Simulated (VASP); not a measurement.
Data:

```yaml
crystal:
  lattice:
    - [0.00000, 3.24255, 3.24255]
    - [3.24255, 0.00000, 3.24255]
    - [3.24255, 3.24255, 0.00000]
  atoms:
    - { symbol: Mg, position: [0.25000, 0.25000, 0.25000] }
    - { symbol: Mg, position: [0.75000, 0.75000, 0.75000] }
    - { symbol: Ge, position: [0.00000, 0.00000, 0.00000] }
```

The numbers are results of PBEsol GGA, VASP's PBE PAW potentials (set 64) (plane waves; VASP 6.6.1), not measurements. Numerical set-up: 520 eV cut-off, 6×6×6 Γ-centred mesh, Gaussian smearing of 0.050 eV, potentials Mg Ge_d.

### Question
Give the stress tensor in GPa (positive for a compressed cell).

### Answer

```
-2.83   0.00   0.00
 0.00  -2.83   0.00
 0.00   0.00  -2.83
```
The pressure is its mean diagonal, -2.83 GPa.

The compound is Mg2Ge in the antifluorite structure. This cell is one point of a volume scan, at 1.06 of the reference volume.
